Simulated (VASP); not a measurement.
A convergence study with VASP on KZnF$_{3}$ (cubic perovskite): a few settings are varied, all else stays as given below, so the limit is that of these other settings.

```
KZnF3
1.0
    4.05000     0.00000     0.00000
    0.00000     4.05000     0.00000
    0.00000     0.00000     4.05000
K Zn F
1 1 3
Cartesian
  0.00000   0.00000   0.00000
  2.02500   2.02500   2.02500
  2.02500   0.00000   2.02500
  0.00000   2.02500   2.02500
  2.02500   2.02500   0.00000
```

Method: PBE GGA, VASP's PBE PAW potentials (set 64) (plane waves; VASP). The last row used: 700 eV cut-off, 12×12×12 Γ-centred mesh, second-order Methfessel-Paxton smearing of 0.40 eV, potentials K_sv Zn F.

Gaps are read on the run's mesh, which can miss a band edge.

| setting | E (eV/atom) | pressure (GPa) | gap on the mesh (eV) | irreducible k-points |
|---|---|---|---|---|
| ISMEAR = -1, SIGMA = 0.01, 3×3×3 mesh | -4.0555 | 4.76 | 4.328 | 4 |
| ISMEAR = -1, SIGMA = 0.2, 3×3×3 mesh | -4.0555 | 4.76 | 4.328 | 4 |
| ISMEAR = 0, SIGMA = 0.01, 3×3×3 mesh | -4.0555 | 4.76 | 4.328 | 4 |
| ISMEAR = 0, SIGMA = 0.2, 3×3×3 mesh | -4.0555 | 4.76 | 4.328 | 4 |
| ISMEAR = 1, SIGMA = 0.01, 3×3×3 mesh | -4.0555 | 4.76 | 4.328 | 4 |
| ISMEAR = 1, SIGMA = 0.2, 3×3×3 mesh | -4.0540 | 4.76 | 4.327 | 4 |
| ISMEAR = 2, SIGMA = 0.01, 3×3×3 mesh | -4.0555 | 4.76 | 4.328 | 4 |
| ISMEAR = 2, SIGMA = 0.2, 3×3×3 mesh | -4.0540 | 4.76 | 4.327 | 4 |
| ISMEAR = -1, SIGMA = 0.05, 6×6×6 mesh | -4.0557 | 4.79 | 3.796 | 20 |
| ISMEAR = -1, SIGMA = 0.2, 6×6×6 mesh | -4.0557 | 4.79 | 3.796 | 20 |
| ISMEAR = 0, SIGMA = 0.05, 6×6×6 mesh | -4.0557 | 4.79 | 3.796 | 20 |
| ISMEAR = 0, SIGMA = 0.2, 6×6×6 mesh | -4.0557 | 4.79 | 3.796 | 20 |
| ISMEAR = 1, SIGMA = 0.05, 6×6×6 mesh | -4.0556 | 4.79 | 3.796 | 20 |
| ISMEAR = 1, SIGMA = 0.2, 6×6×6 mesh | -4.0556 | 4.79 | 3.796 | 20 |
| ISMEAR = 2, SIGMA = 0.05, 6×6×6 mesh | -4.0556 | 4.79 | 3.796 | 20 |
| ISMEAR = 2, SIGMA = 0.2, 6×6×6 mesh | -4.0555 | 4.80 | 3.796 | 20 |
| ISMEAR = -1, SIGMA = 0.05, 12×12×12 mesh | -4.0557 | 4.80 | 3.796 | 84 |
| ISMEAR = -1, SIGMA = 0.4, 12×12×12 mesh | (withheld) | 4.79 | (withheld) | 84 |
| ISMEAR = 0, SIGMA = 0.05, 12×12×12 mesh | -4.0557 | 4.80 | 3.796 | 84 |
| ISMEAR = 0, SIGMA = 0.4, 12×12×12 mesh | -4.0557 | 4.80 | 3.796 | 84 |
| ISMEAR = 1, SIGMA = 0.05, 12×12×12 mesh | -4.0557 | 4.80 | 3.796 | 84 |
| ISMEAR = 1, SIGMA = 0.4, 12×12×12 mesh | -4.0553 | 4.79 | 3.797 | 84 |
| ISMEAR = 2, SIGMA = 0.05, 12×12×12 mesh | -4.0557 | 4.80 | 3.796 | 84 |
| ISMEAR = 2, SIGMA = 0.4, 12×12×12 mesh | -4.0553 | 4.79 | 3.796 | 84 |

**Question.** Fill in the missing entries.

**Answer.** 
- ISMEAR = -1, SIGMA = 0.4, 12×12×12 mesh, E (eV/atom): -4.0551
- ISMEAR = -1, SIGMA = 0.4, 12×12×12 mesh, gap on the mesh (eV): 3.798

Left out are rungs that failed or repeat a setting and relaxations that didn't move; long series are thinned to 24 rows.

The compound is KZnF3 in the cubic perovskite structure. The cell was not relaxed at this level.
